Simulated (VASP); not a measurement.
Output of a VASP run:

OSZICAR:
```
       N       E                     dE             d eps       ncg     rms          rms(c)
DAV:   1     0.542086097050E+03    0.54209E+03   -0.23809E+04  3000   0.194E+03
DAV:   2     0.154307318718E+02   -0.52666E+03   -0.51684E+03  3020   0.523E+02
DAV:   3    -0.534181840925E+02   -0.68849E+02   -0.67146E+02  4620   0.182E+02
DAV:   4    -0.563879349590E+02   -0.29698E+01   -0.29336E+01  3615   0.368E+01
DAV:   5    -0.564711594086E+02   -0.83224E-01   -0.83140E-01  4056   0.655E+00    0.582E+01
DAV:   6    -0.495043664553E+02    0.69668E+01   -0.46177E+01  4529   0.630E+01    0.247E+01
DAV:   7    -0.489343168709E+02    0.57005E+00   -0.53750E+00  4566   0.283E+01    0.166E+01
DAV:   8    -0.487655852240E+02    0.16873E+00   -0.47354E-01  4808   0.822E+00    0.708E-01
DAV:   9    -0.487633114837E+02    0.22737E-02   -0.31206E-02  3639   0.127E+00    0.314E-01
DAV:  10    -0.487625053635E+02    0.80612E-03   -0.40667E-03  4101   0.822E-01    0.129E-01
DAV:  11    -0.487624496693E+02    0.55694E-04   -0.80461E-04  4653   0.261E-01    0.369E-02
DAV:  12    -0.487624307391E+02    0.18930E-04   -0.86670E-05  4763   0.100E-01    0.108E-02
DAV:  13    -0.487624310297E+02   -0.29062E-06   -0.44585E-06  3282   0.171E-02
   1 F= -.44985398E+02 E0= -.44985457E+02  d E =-.449854E+02
```

**OUTCAR**
```
------------------------ aborting loop because EDIFF is reached ----------------------------------------
  FORCE on cell =-STRESS in cart. coord.  units (eV):
  Direction    XX          YY          ZZ          XY          YZ          ZX
  --------------------------------------------------------------------------------------
  Total        3.7373086      3.7373086      3.7463004      0.0000000      0.0000000      0.0000000
  in kB       98.9482646     98.9482646     99.1863287      0.0000000      0.0000000      0.0000000
  external PRESSURE =      -0.9723807 kB  Pullay stress =     100.0000000 kB
  volume of cell :       60.51
      direct lattice vectors                 reciprocal lattice vectors
     4.395770458  0.000000000  0.000000000     0.227491406  0.000000000  0.000000000
     0.000000000  4.395770458  0.000000000     0.000000000  0.227491406  0.000000000
     0.000000000  0.000000000  3.131780745     0.000000000  0.000000000  0.319307155
  FREE ENERGIE OF THE ION-ELECTRON SYSTEM (eV)
  ---------------------------------------------------
  free  energy   TOTEN  =       -48.7624310297 eV

  energy  without entropy=      -48.7626075667  energy(sigma->0) =      -48.76248988
  enthalpy is  TOTEN    =       -44.9853980305 eV   P V=        3.7770329992

 reached required accuracy - stopping structural energy minimisation
```
(Selected blocks of OUTCAR.)

POSCAR:
```
IrO2
1
    4.3957704578     0.0000000000     0.0000000000
   -0.0000000000     4.3957704578     0.0000000000
    0.0000000000     0.0000000000     3.1317807451
Ir O
2 4
Direct
  0.0000000000   0.0000000000   0.0000000000
  0.5000000000   0.5000000000   0.5000000000
  0.3094155130   0.3094155130   0.0000000000
  0.8094155130   0.1905844870   0.5000000000
  0.1905844870   0.8094155130   0.5000000000
  0.6905844870   0.6905844870   1.0000000000
```

### Question
Reconstruct the remaining input files.

### Answer
Several could match; the one computed here: the input of the run itself, LDA (Ceperley-Alder, Perdew-Zunger), plane waves, VASP's LDA PAW potentials (set 64).

INCAR:
```
SYSTEM = IrO2
PREC = Accurate; ENCUT = 620; LREAL = .FALSE.
LASPH = .TRUE.
EDIFF = 1E-6; NELM = 100; ALGO = Normal
LMAXMIX = 6
ISMEAR = 1; SIGMA = 0.1
IBRION = 2; NSW = 40; ISIF = 3
EDIFFG = -0.02; PSTRESS = 100
LWAVE = .FALSE.; LCHARG = .FALSE.
```

**KPOINTS**
```
Automatic mesh
0
Gamma
7 7 10
0 0 0
```

POTCAR, in this order: Ir O (LDA.64 set). Program: vasp_std.

The compound is IrO2 in the rutile structure. It was relaxed first under an external pressure of 10 GPa.
